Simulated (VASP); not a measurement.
```xyz
12
Lattice="3.3311 0.0000 0.0000 0.0000 4.7109 0.0000 0.0000 0.0000 25.0280" Properties=species:S:1:pos:R:3 pbc="T T T"
Zr     0.0000     0.0000     8.3501
Zr     1.6655     2.3554    10.0157
Zr     0.0000     0.0000    11.6812
Zr     1.6655     2.3554    13.3468
Zr     0.0000     0.0000    15.0123
Zr     1.6655     2.3554    16.6778
C      1.6655     0.0000    10.0157
C      0.0000     2.3554     8.3501
C      1.6655     0.0000    13.3468
C      0.0000     2.3554    11.6812
C      1.6655     0.0000    16.6778
C      0.0000     2.3554    15.0123
```

Level of theory: PBE GGA, VASP's PBE PAW potentials (set 64) (plane waves; VASP 6.6.1). Numerical set-up: PREC = Normal, EDIFF = 1E-5, 450 eV cut-off, 8×6×1 Γ-centred mesh, first-order Methfessel-Paxton smearing of 0.10 eV, potentials Zr_sv C.

At this cut-off the stress carries a Pulay error, which pulls relaxed volumes low.

**Question.** The ions are relaxed. Which structure does the run end with?

**Answer.** 
```xyz
12
Lattice="3.3311 0.0000 0.0000 0.0000 4.7109 0.0000 0.0000 0.0000 25.0280" Properties=species:S:1:pos:R:3 pbc="T T T"
Zr     0.0000     0.0000     8.4964
Zr     1.6655     2.3554     9.9658
Zr     0.0000     0.0000    11.7375
Zr     1.6655     2.3554    13.2905
Zr     0.0000     0.0000    15.0622
Zr     1.6655     2.3554    16.5315
C      1.6655     0.0000     9.9202
C      0.0000     2.3554     8.4680
C      1.6655     0.0000    13.2987
C      0.0000     2.3554    11.7292
C      1.6655     0.0000    16.5600
C      0.0000     2.3554    15.1078
```

**Question.** How much energy does the relaxation gain?

**Answer.** The energy (σ→0) changes by -50.4 meV/atom, in 13 ionic steps.

```
step  E(σ→0) (eV)  max force (eV/Å)  pressure (GPa)  volume (Å³)
----  -----------  ----------------  --------------  -----------
1       -109.8895             2.082           -2.98       392.75
2       -110.3749             0.498           -1.77       392.75
3       -110.3992             0.565           -1.37       392.75
4       -110.4529             0.413           -1.06       392.75
5       -110.4659             0.479           -0.59       392.75
6       -110.4689             0.286           -0.76       392.75
7       -110.4843             0.166           -0.59       392.75
8       -110.4859             0.238           -0.52       392.75
9       -110.4912             0.059           -0.42       392.75
10      -110.4914             0.077           -0.40       392.75
11      -110.4926             0.049           -0.36       392.75
12      -110.4934             0.074           -0.30       392.75
13      -110.4939             0.017           -0.21       392.75
```

The cell is a thin slab with vacuum, built from ZrC (rock salt): (110) face.
